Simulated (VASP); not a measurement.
Input:

```xyz
4
Lattice="1.6891 -4.7529 0.0000 1.6891 4.7529 0.0000 0.0000 0.0000 3.5958" Properties=species:S:1:pos:R:3 pbc="T T T"
P      1.6891     3.6569     3.4238
P      1.6891     1.0961     1.6260
P      1.6891    -1.0961     1.9698
P      1.6891    -3.6569     0.1719
```

The numbers are results of PBEsol GGA, VASP's PBE PAW potentials (set 64) (plane waves; VASP), not measurements. Run with 500 eV cut-off, 10×10×9 Γ-centred mesh, first-order Methfessel-Paxton smearing of 0.10 eV, potentials P.

Energy and stress use the plane-wave basis of the starting cell. Without a dispersion term in the relaxation, distances and binding between the weakly bound layers, chains or molecules are unreliable, and so is what depends on them.

### Question
The ions, cell shape and volume at an external pressure of 20.0 GPa are relaxed. Which structure does the run end with?

### Answer

```xyz
4
Lattice="1.6616 -4.6284 0.0000 1.6616 4.6284 0.0000 0.0000 0.0000 3.3654" Properties=species:S:1:pos:R:3 pbc="T T T"
P      1.6616     3.5256     3.2672
P      1.6616     1.1028     1.5845
P      1.6616    -1.1028     1.7809
P      1.6616    -3.5256     0.0982
```
Space group Cmce (64), at a tolerance of 0.03 Å.

### Question
How do energy and volume change from the first to the last step?

### Answer
The energy (σ→0) changes by +138.2 meV/atom and the volume by -10.3 %, in 15 ionic steps.

The compound is P in the black structure. This run starts from a cell already compressed to about 10 GPa and relaxes it under an external pressure of 20 GPa, so the changes aren't those from zero pressure. At 20 GPa real phosphorus is no longer black but simple cubic, so the black structure here isn't the stable phase. Symmetry was kept, so distortions that lower it aren't found.
